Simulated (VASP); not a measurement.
A VASP calculation is set up with these files.

File POSCAR:
```
CuZn
1
    3.0090000000     0.0000000000     0.0000000000
    0.0000000000     3.0090000000     0.0000000000
    0.0000000000     0.0000000000     3.0090000000
Zn Cu
1 1
Direct
  0.5398803589   0.5166168162   0.5000000000
  0.0000000000   0.0000000000   0.0000000000
```

File KPOINTS:
```
Automatic mesh
0
Gamma
9 9 9
0 0 0
```

### INCAR
```
SYSTEM = CuZn
PREC = Accurate
ENCUT = 400
EDIFF = 1E-3
NELM = 100
ALGO = Normal
LREAL = .FALSE.
LASPH = .TRUE.
ISMEAR = 1
SIGMA = 0.1
GGA = PE
LMAXMIX = 4
LWAVE = .FALSE.
LCHARG = .FALSE.
ISIF = 3
IBRION = 2
NSW = 40
EDIFFG = -0.001
```

POTCAR, in this order: Zn Cu (PBE.64 set). Program: vasp_std.

What VASP printed:

### standard output
```
...
DAV:   1    -0.500593062227E+01   -0.78150E-04   -0.19928E-03  9236   0.532E-01    0.585E-02
DAV:   2    -0.500588592498E+01    0.44697E-04   -0.11029E-04  3509   0.302E-01
  34 F= -.50058859E+01 E0= -.50062419E+01  d E =-.778382E-04
 curvature:  -0.36 expect dE=-0.862E-03 dE for cont linesearch -0.105E-03
 ZBRENT: increasing intervall
 opt :   0.1485  next Energy=    -5.006040 (dE=-0.232E-03)
 bond charge predicted
       N       E                     dE             d eps       ncg     rms          rms(c)
DAV:   1    -0.500616126036E+01   -0.23064E-03   -0.78797E-03  9099   0.105E+00    0.117E-01
DAV:   2    -0.500598811875E+01    0.17314E-03   -0.49332E-04  6737   0.607E-01
  35 F= -.50059881E+01 E0= -.50063465E+01  d E =-.180032E-03
 curvature:  -0.53 expect dE=-0.696E-02 dE for cont linesearch -0.227E-03
 ZBRENT: increasing intervall
 opt :   0.3035  next Energy=    -5.006343 (dE=-0.535E-03)
 bond charge predicted
       N       E                     dE             d eps       ncg     rms          rms(c)
DAV:   1    -0.500693822226E+01   -0.77696E-03   -0.31800E-02  9039   0.211E+00    0.234E-01
DAV:   2    -0.500624250204E+01    0.69572E-03   -0.20006E-03  7478   0.122E+00
  36 F= -.50062425E+01 E0= -.50066023E+01  d E =-.434415E-03
 curvature:  -0.83 expect dE=-0.502E-01 dE for cont linesearch -0.784E-03
 ZBRENT: increasing intervall
 opt :   0.6136  next Energy=    -5.007433 (dE=-0.163E-02)
 bond charge predicted
       N       E                     dE             d eps       ncg     rms          rms(c)
DAV:   1    -0.500974624878E+01   -0.28080E-02   -0.12722E-01  9083   0.422E+00    0.467E-01
DAV:   2    -0.500696372272E+01    0.27825E-02   -0.79370E-03  7420   0.242E+00    0.277E-01
DAV:   3    -0.500600563828E+01    0.95808E-03   -0.43853E-03  7312   0.198E+00
  37 F= -.50060056E+01 E0= -.50063513E+01  d E =-.197552E-03
 curvature:  -1.26 expect dE=-0.845E-01 dE for cont linesearch -0.100E-01
 ZBRENT: increasing intervall
 opt :   1.2336  next Energy=    -5.014639 (dE=-0.883E-02)
 bond charge predicted
       N       E                     dE             d eps       ncg     rms          rms(c)
DAV:   1    -0.501442539139E+01   -0.74617E-02   -0.48071E-01  7563   0.746E+00    0.773E-01
DAV:   2    -0.500709368144E+01    0.73317E-02   -0.24918E-02  8726   0.382E+00    0.444E-01
DAV:   3    -0.500451184658E+01    0.25818E-02   -0.10102E-02  7383   0.284E+00    0.304E-01
DAV:   4    -0.500293552554E+01    0.15763E-02   -0.39724E-03  8449   0.196E+00    0.562E-02
DAV:   5    -0.500291744345E+01    0.18082E-04   -0.27321E-04  4919   0.392E-01
  38 F= -.50029174E+01 E0= -.50031170E+01  d E =0.289064E-02
 curvature:  -1.08 expect dE=-0.550E-02 dE for cont linesearch -0.326E-02
 ZBRENT: bracketing found
 ZBRENT: interpolating
 opt :   0.9975  next Energy=    -5.003528 (dE= 0.228E-02)
 bond charge predicted
       N       E                     dE             d eps       ncg     rms          rms(c)
DAV:   1    -0.500566077510E+01   -0.27252E-02   -0.72514E-02  7594   0.291E+00    0.287E-01
DAV:   2    -0.500465771830E+01    0.10031E-02   -0.37546E-03  8339   0.149E+00    0.166E-01
DAV:   3    -0.500429707956E+01    0.36064E-03   -0.14574E-03  7226   0.109E+00
  39 F= -.50042971E+01 E0= -.50045738E+01  d E =0.151101E-02
 curvature:  -0.20 expect dE=-0.817E-02 dE for cont linesearch -0.276E-02
 ZBRENT: interpolating
 opt :   0.7800  next Energy=    -5.006706 (dE=-0.898E-03)
 bond charge predicted
       N       E                     dE             d eps       ncg     rms          rms(c)
DAV:   1    -0.500636591189E+01   -0.17082E-02   -0.57807E-02  7173   0.257E+00    0.279E-01
DAV:   2    -0.500541224495E+01    0.95367E-03   -0.30226E-03  9062   0.128E+00
  40 F= -.50054122E+01 E0= -.50057313E+01  d E =0.395842E-03
 curvature:  -0.05 expect dE=-0.451E-02 dE for cont linesearch -0.341E-03
 ZBRENT: interpolating
 opt :   0.7006  next Energy=    -5.005717 (dE= 0.916E-04)
```

OUTCAR:
```
------------------------ aborting loop because EDIFF is reached ----------------------------------------
  FORCE on cell =-STRESS in cart. coord.  units (eV):
  Direction    XX          YY          ZZ          XY          YZ          ZX
  --------------------------------------------------------------------------------------
  Total        0.7865664      1.1210584      1.0673452      0.5594854      0.0000000      0.0000000
  in kB       48.4281094     69.0224498     65.7153857     34.4469628      0.0000000      0.0000000
  external PRESSURE =      61.0553149 kB  Pullay stress =       0.0000000 kB
  volume of cell :       26.02
      direct lattice vectors                 reciprocal lattice vectors
     2.967849368 -0.015799776  0.000000000     0.336953944  0.001807027  0.000000000
    -0.015867697  2.958828329  0.000000000     0.001799292  0.337981268  0.000000000
     0.000000000  0.000000000  2.963460977     0.000000000  0.000000000  0.337443283
 POSITION                                       TOTAL-FORCE (eV/Angst)
 -----------------------------------------------------------------------------------
      1.53858      1.49740      1.48173        -0.023416     -0.012621      0.000000
      0.05551      0.02265      0.00000         0.023416      0.012621      0.000000
 -----------------------------------------------------------------------------------
    total drift:                               -0.004859      0.001229     -0.000003
  FREE ENERGIE OF THE ION-ELECTRON SYSTEM (eV)
  ---------------------------------------------------
  free  energy   TOTEN  =        -5.0054122450 eV

  energy  without entropy=       -5.0063695383  energy(sigma->0) =       -5.00573134
```
(Selected blocks of OUTCAR.)

Question: From input and log, find the fault in this run and mend it.

Answer: The cause: EDIFF is too loose for the force threshold. The run did not converge; its last values are not results. Against the sound run, the energy per atom (σ→0) hardly moves; the pressure increases by 6.10 GPa; the largest force increases by 0.026 eV/Å. To mend it, set EDIFF = 1E-7.

The mended run (PBE GGA, plane waves, VASP's PBE PAW potentials (set 64)) converges, and its OSZICAR ends with
```
  21 F= -.50059792E+01 E0= -.50063281E+01  d E =-.446731E-06
```

The compound is CuZn in the CsCl type structure. In the starting cell atoms are displaced from their ideal sites. The electron count is odd and the run is not spin-polarised, which forces a metal.
